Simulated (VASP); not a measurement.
A convergence study with VASP on WC (wc): one setting is varied, all else stays as given below, so the limit is that of these other settings.

```yaml
crystal:
  lattice:
    - [1.45500, -2.52013, 0.00000]
    - [1.45500, 2.52013, 0.00000]
    - [0.00000, 0.00000, 2.84000]
  atoms:
    - { symbol: W, position: [0.00000, 0.00000, 0.00000] }
    - { symbol: C, position: [0.33333, 0.66667, 0.50000] }
```

All values below come from PBE GGA, VASP's PBE PAW potentials (set 64) (plane waves; VASP). The tightest run used: 700 eV cut-off, 24×24×21 Γ-centred mesh, tetrahedra with Blöchl corrections, potentials W_sv C.

Question: The settings run are 3×3×3 mesh; 4×4×4 mesh; 5×5×4 mesh; 6×6×5 mesh; 7×7×6 mesh; 8×8×7 mesh; 9×9×8 mesh; 10×10×9 mesh; 11×11×10 mesh; 12×12×10 mesh; 13×13×11 mesh; 14×14×12 mesh; 15×15×13 mesh; 16×16×14 mesh; 17×17×15 mesh; 18×18×16 mesh; 19×19×17 mesh; 20×20×18 mesh; 21×21×18 mesh; 22×22×19 mesh; 23×23×20 mesh; 24×24×21 mesh. From which on does the stress (every component) stay within 0.2 GPa of the tightest run?

Answer: From 12×12×10 mesh on: it is off by 0.19 there and by no more than 0.2 in any finer run, while 11×11×10 mesh is off by 0.21.
| setting | E (eV/atom) | pressure (GPa) | irreducible k-points | difference judged (GPa) |
|---|---|---|---|---|
| 3×3×3 mesh | -11.0336 | 10.71 | 6 | 12.72 |
| 4×4×4 mesh | -11.1892 | 5.86 | 12 | 4.52 |
| 5×5×4 mesh | -11.1997 | 5.75 | 15 | 1.58 |
| 6×6×5 mesh | -11.2189 | 5.44 | 21 | 0.46 |
| 7×7×6 mesh | -11.2186 | 5.50 | 32 | 0.53 |
| 8×8×7 mesh | -11.2235 | 5.30 | 40 | 0.26 |
| 9×9×8 mesh | -11.2238 | 5.30 | 60 | 0.18 |
| 10×10×9 mesh | -11.2244 | 5.26 | 70 | 0.20 |
| 11×11×10 mesh | -11.2242 | 5.23 | 96 | 0.21 |
| 12×12×10 mesh | -11.2240 | 5.24 | 114 | 0.19 |
| 13×13×11 mesh | -11.2243 | 5.20 | 126 | 0.07 |
| 14×14×12 mesh | -11.2240 | 5.20 | 168 | 0.13 |
| 15×15×13 mesh | -11.2242 | 5.18 | 189 | 0.12 |
| 16×16×14 mesh | -11.2240 | 5.17 | 240 | 0.08 |
| 17×17×15 mesh | -11.2241 | 5.17 | 264 | 0.09 |
| 18×18×16 mesh | -11.2240 | 5.16 | 333 | 0.12 |
| 19×19×17 mesh | -11.2239 | 5.16 | 360 | 0.08 |
| 20×20×18 mesh | -11.2239 | 5.16 | 440 | 0.05 |
| 21×21×18 mesh | -11.2239 | 5.16 | 480 | 0.02 |
| 22×22×19 mesh | -11.2239 | 5.15 | 520 | 0.04 |
| 23×23×20 mesh | -11.2239 | 5.15 | 616 | 0.02 |
| 24×24×21 mesh | -11.2239 | 5.15 | 671 | 0.00 |

Left out are rungs that failed or repeat a setting and relaxations that didn't move; long series are thinned to 24 rows.

The compound is WC in the wc structure. The cell was not relaxed at this level.
